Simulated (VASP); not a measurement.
Input:

```
WS2
1.0
    3.18422     0.00000     0.00000
   -1.59211     2.75761     0.00000
    0.00000     0.00000    12.97828
W S
2 4
Cartesian
 -0.03040   1.80544   3.18532
  1.61745   0.95243   9.75442
  0.02461   1.85041   8.21345
  1.58930   0.91081   4.78787
  1.57330   0.91818   1.70370
  0.00206   1.83558  11.29009
```

These are PBE GGA, VASP's PBE PAW potentials (set 64) (plane waves; VASP) values and carry that method's errors. Run with 300 eV cut-off, 10×10×2 Γ-centred mesh, Gaussian smearing of 0.050 eV, potentials W_sv S.

At this cut-off the stress carries a Pulay error, which pulls relaxed volumes low.

### Question
Which forces act on the atoms, in eV/Å?

### Answer

| atom | Fx | Fy | Fz |
|---|---|---|---|
| W1 | 0.418 | 0.639 | 2.031 |
| W2 | -0.278 | -0.639 | -0.114 |
| S3 | 0.010 | 0.239 | -0.629 |
| S4 | -0.263 | -0.241 | -0.346 |
| S5 | -0.152 | -0.394 | -1.674 |
| S6 | 0.264 | 0.397 | 0.732 |

### Question
Give the stress tensor in GPa (positive for a compressed cell).

### Answer

```
2.90  0.32  0.27
0.32  1.56  0.61
0.27  0.61  5.97
```
The pressure is its mean diagonal, 3.48 GPa.

The structure comes from a computed database's WS2 entry; how it stands against other phases isn't given here. The cell was not relaxed at this level, atoms are displaced from their ideal sites.
